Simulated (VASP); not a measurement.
# SiH₃I: convergence, excitations by TDDFT

SiH₃I, molecule in box, 5 atoms in the cell. HSE06, TDDFT by the Casida equation; PAW potentials Si, I, H (PBE set). VASP 6.6.1.

Wanted: first excitation within 0.05 eV.

Kernel: hybrid exchange.

POSCAR:
```
SiH3I
1.0
   12.1000000000      0.0000000000      0.0000000000
    0.0000000000     12.1000000000      0.0000000000
    0.0000000000      0.0000000000     12.1000000000
Si I H
1 1 3
Direct
    0.4854892582      0.5069454572      0.4942942142
    0.6568363598      0.4249123960      0.5616578506
    0.4045966937      0.5085735498      0.5861289250
    0.4436958698      0.4387636390      0.4016413217
    0.5093818185      0.6208049580      0.4562776886
```

The series start from Conduction bands in the pairs: 36; Valence bands in the pairs: 7; Vacuum around the molecule (Å): 9; Plane-wave cutoff (eV): 250. Each series keeps the choices made before it, and each single choice may use up half of a tolerance. Times cover all steps of a run.

## Conduction bands in the pairs

| Conduction bands in the pairs | First excitation (eV) | Time (s) |
|---|---|---|
| 4 | 5.590 | 68 |
| 12 | 5.579 | 68 |
| 24 | 5.572 | 69 |
| 36 | 5.561 | 69 |
| 60 | 5.557 | 69 |
| 100 (reference) | 5.548 | 75 |

Chosen: 24, the loosest value from which every tighter one stays within half of the tolerance.

## Valence bands in the pairs

| Valence bands in the pairs | First excitation (eV) | Time (s) |
|---|---|---|
| 1 | 5.590 | 69 |
| 3 | 5.576 | 68 |
| 6 | 5.573 | 68 |
| 7 (reference) | 5.572 | 69 |

Chosen: 1.

## Vacuum around the molecule (Å)

| Vacuum around the molecule (Å) | First excitation (eV) | Time (s) |
|---|---|---|
| 6 | 5.649 | 26 |
| 9 (reference) | 5.590 | 69 |
| 12 | no result | 101 |

Chosen: 9; the next looser run is off by more than half of the tolerance, so convergence isn't shown beyond this value.

## Plane-wave cutoff (eV)

| Plane-wave cutoff (eV) | First excitation (eV) | Time (s) |
|---|---|---|
| 180 | 5.566 | 37 |
| 220 | 5.580 | 50 |
| 250 | 5.590 | 69 |
| 300 (reference) | 5.593 | 72 |

Chosen: 220.

## All choices together

| Input | First excitation (eV) | Time (s) |
|---|---|---|
| one pair of orbitals (naive) | 5.608 | 68 |
| chosen settings | 5.580 | 50 |
| reference settings throughout | 5.555 | 107 |

The chosen settings stay within the tolerance of the reference run, but the reference itself isn't shown to be converged in: Vacuum around the molecule (Å).

## The input

INCAR.step1:
```
EDIFF = 1E-5 ; ENCUT = 220
ISMEAR = 0 ; LASPH = T
LCHARG = F ; LWAVE = T
NBANDS = 47 ; PREC = Accurate
SIGMA = 0.02
```

INCAR.step2:
```
ALGO = Normal ; CSHIFT = 0.1
EDIFF = 1E-7 ; ENCUT = 220
GGA = PE ; HFSCREEN = 0.2
ISMEAR = 0 ; ISTART = 1
LASPH = T ; LCHARG = F
LHFCALC = T ; LOPTICS = T
LWAVE = T ; NBANDS = 47
NEDOS = 2000 ; PREC = Accurate
PRECFOCK = Fast ; SIGMA = 0.02
```

INCAR.step3:
```
ALGO = TDHF ; ANTIRES = 0
CSHIFT = 0.15 ; EDIFF = 1E-7
ENCUT = 220 ; ENCUTGW = 150
GGA = PE ; HFSCREEN = 0.2
IBSE = 2 ; ISMEAR = 0
ISTART = 1 ; LADDER = T
LASPH = T ; LCHARG = F
LFXC = T ; LHARTREE = T
LHFCALC = T ; LWAVE = F
NBANDS = 48 ; NBANDSO = 1
NBANDSV = 24 ; NBSEEIG = 6
NOMEGA = 1000 ; OMEGAMAX = 25
PREC = Accurate ; PRECFOCK = Fast
SIGMA = 0.02
```

KPOINTS:
```
k-points
0
Gamma
  1 1 1
```

Commands (each step's output is kept before the next begins):
```
cat potpaw_PBE.64/Si/POTCAR potpaw_PBE.64/I/POTCAR potpaw_PBE.64/H/POTCAR > POTCAR
cp INCAR.step1 INCAR
mpirun -np 4 vasp_gam > vasp.out
cp INCAR.step2 INCAR
mpirun -np 4 vasp_gam > vasp.out
cp INCAR.step3 INCAR
mpirun -np 4 vasp_gam > vasp.out
```

Limits: Spin-orbit coupling is left out, which can matter with atoms this heavy.

The chosen input took VASP 6.6.1 50 s on 4 cores (Intel Xeon 6975P-C (Granite Rapids)), a shared host.
